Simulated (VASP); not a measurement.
# KCF2 (P1) in VASP: notebook

One crystal, KCF2, is run at these levels: PBE, revPBE; tasks: single point.

Everything below comes from runs of VASP 6.6.1. Logs are shortened: lines on timing, memory, paths and dates and some standing lists are left out, and cuts for length are marked.

## Step 1: Starting point

The typed cell holds 8 atoms: a = 5.451 Å, b = 5.147 Å, c = 5.561 Å, α = 115.45°, β = 114.72°, γ = 98.55°.

The cell was built by a generator and needn't be a form met in nature.

## Step 2: Single point, PBE

Contents of INCAR:

```
PREC = Accurate
ENCUT = 520
EDIFF = 1E-7
ISMEAR = -1
SIGMA = 0.1
LREAL = F
LASPH = T
NELM = 100
ALGO = Fast
ISIF = 2
LWAVE = F
LCHARG = T
GGA = PE
LELF = T
LVHAR = T
NBANDS = 37
```

Contents of KPOINTS:

```
Automatic mesh
0
Gamma
  4 4 4
  0 0 0.5
```

Contents of POSCAR:

```
KCF2
1.0
   -2.9010753700      2.9184055200      3.5753182200
    2.6691502800     -2.8665443300      3.3390373700
    3.0545613200      3.0200292800     -3.5321382700
K C F
2 2 4
Direct
    0.2644740000      0.2708870000      0.0204390000
    0.7472250000      0.7554140000      0.0089300000
    0.4794700000      0.9765110000      0.4795420000
    0.9910790000      0.4875650000      0.4816500000
    0.6452180000      0.1487670000      0.7951590000
    0.1565020000      0.3666990000      0.5111450000
    0.3650800000      0.8569110000      0.2045950000
    0.8545020000      0.6398570000      0.4834370000
```

Potentials or basis: VASP PAW PBE potentials, release 64 (K_sv, C, F).

Started as:

```
> cat potpaw_PBE.64/K_sv/POTCAR potpaw_PBE.64/C/POTCAR potpaw_PBE.64/F/POTCAR > POTCAR
> mpirun -np 1 vasp_std > vasp.out
```

OUTCAR:

```text
PREC = Accurate
   ENCUT = 520
   EDIFF = 1E-7
   ISMEAR = -1
   LREAL = F
   LASPH = T
   NELM = 100
   ISIF = 2
   GGA = PE

 ion  position               nearest neighbor table
   1  0.264  0.271  0.020-   7 2.61   8 2.76   7 2.76   5 2.86   2 3.39   2 3.53
   2  0.747  0.755  0.009-   5 2.69   7 2.74   5 2.77   8 2.80   6 2.80   6 2.81   1 3.39   1 3.53

   3  0.479  0.977  0.480-   7 1.18   5 1.33
   4  0.991  0.488  0.482-   8 1.16   6 1.17
   5  0.645  0.149  0.795-   3 1.33   2 2.69   2 2.77   1 2.86
   6  0.157  0.367  0.511-   4 1.17   2 2.80   2 2.81
   7  0.365  0.857  0.205-   3 1.18   1 2.61   2 2.74   1 2.76
   8  0.855  0.640  0.483-   4 1.16   1 2.76   2 2.80

  LATTYP: Found a triclinic cell.
 ALAT       =     5.9405749148
 B/A-ratio  =     1.4251370367
 C/A-ratio  =     0.9176316292
 COS(alpha) =     0.0041707372
 COS(beta)  =     0.5261879693
 COS(gamma) =     0.7371114560

  Lattice vectors:

 A1 = (  -0.1534859500,  -5.9384348000,  -0.0431799500)
 A2 = (  -5.8771975500,  -6.0919197500,   0.1499209500)
 A3 = (   2.9010753700,  -2.9184055200,  -3.5753182200)

Analysis of symmetry for initial positions (statically):
=====================================================================
 Subroutine PRICEL returns:
 Original cell was already a primitive cell.

 Routine SETGRP: Setting up the symmetry group for a
 triclinic supercell.

 Subroutine GETGRP returns: Found  1 space group operations
 (whereof  1 operations were pure point group operations)
 out of a pool of  2 trial point group operations.

The static configuration has the point symmetry C_1 .

Analysis of symmetry for dynamics (positions and initial velocities):
=====================================================================
 Subroutine PRICEL returns:
 Original cell was already a primitive cell.

 Routine SETGRP: Setting up the symmetry group for a
 triclinic supercell.

 Subroutine GETGRP returns: Found  1 space group operations
 (whereof  1 operations were pure point group operations)
 out of a pool of  2 trial point group operations.

The dynamic configuration has the point symmetry C_1 .

 Subroutine INISYM returns: Found  1 space group operations
 (whereof  1 operations are pure point group operations),
 and found     1 'primitive' translations

[... 108 lines left out ...]
   EDIFFG = 0.1E-05   stopping-criterion for IOM
   NSW    =      0    number of steps for IOM
   IBRION =     -1    ionic relax: 0-MD 1-quasi-New 2-CG
   NFREE  =      0    steps in history (QN), initial steepest desc. (CG)
   ISIF   =      2    stress and relaxation
   ISYM   =      2    0-nonsym 1-usesym 2-fastsym
   POTIM  = 0.5000    time-step for ionic-motion
   TEBEG  =    0.0;   TEEND  =   0.0 temperature during run
   PSTRESS=    0.0 pullay stress
   NELECT =      54.0000    total number of electrons
   NUPDOWN=      -1.0000    fix difference up-down
   EMIN   =  10.00;   EMAX   =-10.00  energy-range for DOS
   EFERMI =   0.00;   METHOD = LEGACY
   ISMEAR =    -1;   SIGMA  =   0.10  broadening in eV -4-tet -1-fermi 0-gaus
   EFERMI_NEDOS =   21; number of points for ismear=-14 and -15
   IALGO  =     68    algorithm
   IMIX   =      4    mixing-type and parameters
     AMIX     =   0.40;   BMIX     =  1.00
     AMIX_MAG =   1.60;   BMIX_MAG =  1.00
  volume/ion in A,a.u.               =      14.66        98.94
  Fermi-wavevector in a.u.,A,eV,Ry     =   1.264124  2.388849 21.742252  1.598010
  Thomas-Fermi vector in A             =   2.397446
   LORBIT       =      0    0 simple, 1 ext, 2 COOP (PROOUT), +10 PAW based schemes
   GGA     = PE    functional components
   LHFCALC =     F    Hartree Fock is set to
   AEXX    =    0.0000 exact exchange contribution
   IVDW    =     0    specifies the selected vdW correction
   LEPSILON=     F    determine dielectric tensor
   LRPA    =     F    only Hartree local field effects (RPA)
 non-spin polarized calculation
 RMM-DIIS sequential band-by-band and
  energy-cutoff  :      520.00
  volume of cell :      117.29
 maximum number of plane-waves:      3185
 NGX is ok and might be reduce to    42
   NGX = 21   NGY = 19   NGZ = 21

 number of electron      53.9999998 magnetization

 Free energy of the ion-electron system (eV)
  ---------------------------------------------------
  ext. energy  EPLUGINS =         0.00000000
  ---------------------------------------------------
  free energy    TOTEN  =       -18.98608073 eV

  energy without entropy =      -18.73867706  energy(sigma->0) =      -18.86237889

 E-fermi :   4.1460     XC(G=0):  -9.1232

 val. band max:        4.1439806330   @ k =   0.5000   0.0000   0.1250
 cond. band min:       4.1485076725   @ k =  -0.2500  -0.2500   0.3750
 fundamental gap:      0.0045270395
 Fermi energy:         4.1459684162

 k-point     1 :       0.0000    0.0000    0.1250
  band No.  band energies     occupation
      1     -28.7654      2.00000
      2     -28.3680      2.00000
      3     -28.3006      2.00000
      4     -28.1537      2.00000
      5     -27.8439      2.00000
      6     -24.7841      2.00000
[... 949 lines left out ...]
     36       9.3293      0.00000
     37       9.4848      0.00000

 [... further k-points ...]

------------------------ aborting loop because EDIFF is reached ----------------------------------------

  FORCE on cell =-STRESS in cart. coord.  units (eV):
  Direction    XX          YY          ZZ          XY          YZ          ZX
  --------------------------------------------------------------------------------------
  -------------------------------------------------------------------------------------
  Total       34.4530931     39.1366337      4.8338667     -4.5678589     -0.5538674     -1.1417546
  in kB      470.6412138    534.6200044     66.0322980    -62.3985391     -7.5660214    -15.5967642
  external PRESSURE =     357.0978387 kB  Pullay stress =       0.0000000 kB

 VOLUME and BASIS-vectors are now :
 -----------------------------------------------------------------------------
  energy-cutoff  :      520.00
  volume of cell :      117.29
      direct lattice vectors                 reciprocal lattice vectors
    -2.901075370  2.918405520  3.575318220     0.000349914  0.167342919  0.143383217
     2.669150280 -2.866544330  3.339037370     0.179950273 -0.005746852  0.150705732
     3.054561320  3.020029280 -3.532138270     0.170466640  0.163955992  0.004488132

 POSITION                                       TOTAL-FORCE (eV/Angst)
 -----------------------------------------------------------------------------------
      0.01821      0.05706      1.77789        -0.134045     -0.079175     -0.180214
     -0.12417      0.04225      5.16238        -0.105873      0.021587      0.319592
      2.68027      0.04831      3.28106         5.402956      5.240595     -7.405210
     -0.10258      2.94934      3.47017        -5.373510     -3.540829     -6.270236
      0.95412      3.85796     -0.00501         5.486157      5.461882      2.577634
      2.08607      0.94925     -0.02147        -7.730913     14.035787      3.535527
      1.85305     -0.77304      3.44388       -10.853770    -10.872023      4.639388
      0.70559      2.11960      3.48406        13.308998    -10.267823      2.783520
 -----------------------------------------------------------------------------------
    total drift:                                0.001848      0.000324     -0.001003

  FREE ENERGIE OF THE ION-ELECTRON SYSTEM (eV)
  ---------------------------------------------------
  free  energy   TOTEN  =       -18.9860807255 eV

  energy  without entropy=      -18.7386770643  energy(sigma->0) =      -18.86237889
```

OSZICAR:

```text
N       E                     dE             d eps       ncg     rms          rms(c)
DAV:   1     0.448124321968E+03    0.44812E+03   -0.29362E+04  2368   0.140E+03
DAV:   2     0.987487100467E+01   -0.43825E+03   -0.42781E+03  2919   0.387E+02
DAV:   3    -0.202669920264E+02   -0.30142E+02   -0.29775E+02  3520   0.907E+01
[... 15 lines left out ...]
RMM:  19    -0.189860798340E+02   -0.84651E-06   -0.70871E-06  4113   0.839E-03    0.701E-04
RMM:  20    -0.189860802891E+02   -0.45508E-06   -0.36065E-06  4027   0.606E-03    0.232E-04
RMM:  21    -0.189860805191E+02   -0.23006E-06   -0.19620E-06  3825   0.436E-03    0.251E-04
RMM:  22    -0.189860806479E+02   -0.12882E-06   -0.10399E-06  3351   0.320E-03    0.157E-04
RMM:  23    -0.189860807255E+02   -0.77532E-07   -0.64925E-07  2754   0.233E-03
   1 F= -.18986081E+02 E0= -.18862379E+02  d E =-.247404E+00
```

stdout:

```text
POSCAR found type information on POSCAR K C F
 POSCAR found :  3 types and       8 ions
 scaLAPACK will be used
 LDA part: xc-table for (Slater+PW92), standard interpolation
 POSCAR, INCAR and KPOINTS ok, starting setup
 FFT: planning ... GRIDC
 FFT: planning ... GRID_SOFT
 FFT: planning ... GRID
 WAVECAR not read
 entering main loop
WARNING in EDDRMM: call to ZHEGV failed, returncode =   8  4     27
WARNING in EDDRMM: call to ZHEGV failed, returncode =   8  4     25
 num prob  num prob WARNING in EDDRMM: call to ZHEGV failed, returncode =   8  4     27
 num prob  num prob  num prob WARNING in EDDRMM: call to ZHEGV failed, returncode =   6  3     26
 num prob  num prob  num prob  num prob  num prob  num prob  num prob  num prob  num prob  num prob  num prob  num prob  num prob  num prob  num prob  num prob RMM:  21    -0.189860805191E+02   -0.23006E-06   -0.19620E-06  3825   0.436E-03    0.251E-04
 num prob  num prob  num prob  num prob  num prob  num prob  num prob  num prob  num prob  num prob  num prob  num prob  num prob  num prob  num prob  num prob  num prob  num prob  num prob  num prob  num prob RMM:  22    -0.189860806479E+02   -0.12882E-06   -0.10399E-06  3351   0.320E-03    0.157E-04
 num prob  num prob  num prob  num prob  num prob  num prob  num prob  num prob  num prob  num prob  num prob  num prob  num prob  num prob  num prob  num prob  num prob  num prob  num prob  num prob  num prob  num prob  num prob  num prob  num prob  num prob  num prob  num prob RMM:  23    -0.189860807255E+02   -0.77532E-07   -0.64925E-07  2754   0.233E-03
```

Run time: 4.4 min. Hardware: 1 thread of Intel Xeon Platinum 8259CL at 2.50GHz (Skylake/Cascade Lake), shared host; peak memory 0.31 GiB.

Results:

| Quantity | Value |
| --- | --- |
| Free energy | -18.9861 eV |
| Pressure | 35.7 GPa |
| Largest force | 17.038 eV/Å |
| Band gap on the k mesh | none (metal or under the smearing width) |

Forces in eV/Å, atoms in the order of the input:
```
K    -0.134  -0.079  -0.180
K    -0.106   0.022   0.320
C     5.403   5.241  -7.405
C    -5.374  -3.541  -6.270
F     5.486   5.462   2.578
F    -7.731  14.036   3.536
F   -10.854 -10.872   4.639
F    13.309 -10.268   2.784
```

Levels at points of the mesh, in eV from the Fermi level:
| k point | band 24 | band 25 | band 26 | band 27 | band 28 | band 29 | band 30 | band 31 |
| --- | --- | --- | --- | --- | --- | --- | --- | --- |
| (0.00, 0.00, 0.12) | -8.90 | -2.52 | -0.58 | 0.01 | 0.11 | 1.03 | 1.75 | 2.59 |

Caveat: the k mesh is coarse (spacing up to 0.37 Å⁻¹), so the values aren't converged; the pressure on the cell as given is tens of GPa; the standard files for N, O and F lose accuracy on very short bonds; forces of over 1 eV/Å show positions far from the minimum, so gaps and moduli don't describe the material at rest.

## Step 3: Single point, revPBE

Contents of INCAR:

```
ALGO = Fast
EDIFF = 1E-6
ENCUT = 520
GGA = RE
ISIF = 2
ISMEAR = -1
ISYM = 0
LASPH = T
LCHARG = T
LELF = T
LREAL = F
LVHAR = T
LWAVE = F
NBANDS = 37
NELM = 100
PREC = Accurate
SIGMA = 0.1
```

KPOINTS is that of step 2.

POSCAR is that of step 2.

Potentials or basis: VASP PAW PBE potentials, release 64 (K_sv, C, F).

Started as:

```
> cat potpaw_PBE.64/K_sv/POTCAR potpaw_PBE.64/C/POTCAR potpaw_PBE.64/F/POTCAR > POTCAR
> mpirun -np 1 vasp_std > vasp.out
```

Run time: 3.7 min. Hardware: 1 thread of Intel Xeon Platinum 8259CL at 2.50GHz (Skylake/Cascade Lake), shared host; peak memory 0.31 GiB.

Results (log left out):

| Quantity | Value |
| --- | --- |
| Free energy | -16.5901 eV |
| Pressure | 38.2 GPa |
| Largest force | 17.407 eV/Å |
| Band gap on the k mesh | none (metal or under the smearing width) |

Forces in eV/Å, atoms in the order of the input:
```
K    -0.144  -0.089  -0.204
K    -0.117   0.025   0.346
C     5.464   5.299  -7.548
C    -5.490  -3.623  -6.448
F     5.657   5.650   2.626
F    -7.894  14.344   3.632
F   -11.087 -11.140   4.734
F    13.612 -10.466   2.862
```

Stress tensor (GPa, compression positive):
```
49.90 -6.30 -1.54
-6.30 56.46 -0.79
-1.54 -0.79  8.37
```

Levels at points of the mesh, in eV from the Fermi level:
```csv
k point,band 25,band 26,band 27,band 28,band 29,band 30
"(0.00, 0.00, 0.12)",-2.48,-0.58,0.01,0.10,1.05,1.75
```

Caveat: the k mesh is coarse (spacing up to 0.37 Å⁻¹), so the values aren't converged; the pressure on the cell as given is tens of GPa; the standard files for N, O and F lose accuracy on very short bonds; the PAW data sets were made with another functional, which shifts forces and pressure a little.

## Step 4: Single point, PBE

Contents of INCAR:

```
ALGO = Fast
EDIFF = 1E-6
ENCUT = 520
GGA = PE
ISIF = 2
ISMEAR = 0
LASPH = T
LCHARG = F
LREAL = F
LWAVE = F
NBANDS = 37
NELM = 100
PREC = Accurate
SIGMA = 0.1
```

KPOINTS is that of step 3.

POSCAR is that of step 3.

Started as:

```
> cat potpaw_PBE.64/K_sv/POTCAR potpaw_PBE.64/C/POTCAR potpaw_PBE.64/F/POTCAR > POTCAR
> mpirun -np 1 vasp_std > vasp.out
```

Wall time 3.6 min (1 thread of Intel Xeon Platinum 8259CL at 2.50GHz (Skylake/Cascade Lake), shared host); peak memory 0.32 GiB.

Results (log left out):

| Item | Value |
| --- | --- |
| Free energy | -18.8617 eV |
| Pressure | 35.6 GPa |
| Largest force | 17.043 eV/Å |
| Band gap on the k mesh | none (metal or under the smearing width) |

Forces in eV/Å, atoms in the order of the input:
```
K    -0.133  -0.071  -0.186
K    -0.094   0.019   0.325
C     5.389   5.192  -7.367
C    -5.491  -3.622  -6.270
F     5.514   5.421   2.566
F    -7.623  14.123   3.522
F   -10.906 -10.835   4.618
F    13.343 -10.228   2.794
```

Stress tensor (GPa, compression positive):
```
46.95 -6.21 -1.57
-6.21 53.36 -0.75
-1.57 -0.75  6.45
```

Levels at points of the mesh, in eV from the Fermi level:
```tsv
k point	band 25	band 26	band 27	band 28	band 29	band 30
(0.00, 0.00, 0.12)	-2.52	-0.58	0.00	0.10	1.03	1.75
```

Caveat: the k mesh is coarse (spacing up to 0.37 Å⁻¹), so the values aren't converged; the pressure on the cell as given is tens of GPa; the standard files for N, O and F lose accuracy on very short bonds; forces of over 1 eV/Å show positions far from the minimum, so gaps and moduli don't describe the material at rest.

## Step 5: Summary

```tsv
level	smearing	gap on the mesh (eV)	pressure (GPa)	largest force (eV/Å)
PBE	fermi-dirac 0.1 eV	none	35.7	17.04
revPBE	fermi-dirac 0.1 eV	none	38.2	17.41
PBE	gaussian 0.1 eV	none	35.6	17.04
```

Alike in all rows: task single point; potentials or basis VASP PAW PBE potentials, release 64 (K_sv, C, F); no spin polarisation; cell as given; k mesh 4 × 4 × 4, shifted; cutoff (eV) 520; the mesh is coarse, so values aren't converged.

Caveats: all runs use coarse meshes; the pressure on the cell as given is tens of GPa; the standard files for N, O and F lose accuracy on very short bonds; forces of over 1 eV/Å show positions far from the minimum, so gaps and moduli don't describe the material at rest (some runs); the PAW data sets were made with another functional, which shifts forces and pressure a little (some runs).

Absolute energies hang on the potentials; compare differences alone.
